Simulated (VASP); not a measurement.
A convergence study with VASP on Pd (fcc): one setting is varied, all else stays as given below, so the limit is that of these other settings.

```
Pd
1.0
    0.00000     1.94500     1.94500
    1.94500     0.00000     1.94500
    1.94500     1.94500     0.00000
Pd
1
Direct
  0.00000   0.00000   0.00000
```

These are PBEsol GGA, VASP's PBE PAW potentials (set 64) (plane waves; VASP) values and carry that method's errors. The tightest run used: 550 eV cut-off, 26×26×26 Γ-centred mesh, first-order Methfessel-Paxton smearing of 0.10 eV, potentials Pd.

```tsv
setting	E (eV/atom)	pressure (GPa)	irreducible k-points
1×1×1 mesh	-13.3453	-68.02	1
2×2×2 mesh	-2.5022	55.93	3
3×3×3 mesh	-5.0954	9.56	4
4×4×4 mesh	-6.1021	-2.84	8
5×5×5 mesh	-5.7952	-0.06	10
6×6×6 mesh	-5.9748	-4.12	16
7×7×7 mesh	-5.9593	-1.88	20
8×8×8 mesh	-5.9338	-1.67	29
10×10×10 mesh	-5.9732	-2.89	47
11×11×11 mesh	-5.9432	-2.25	56
```

**Question.** These are the cheaper rows. Estimate the results at 26×26×26 mesh, and how far the last row shown lies from them.

**Answer.** 
| quantity | tightest run | last row shown is off by |
|---|---|---|
| E (eV/atom) | -5.9591 | 0.0159 |
| pressure (GPa) | -2.78 | 0.53 |

The compound is Pd in the fcc structure. The cell was not relaxed at this level.
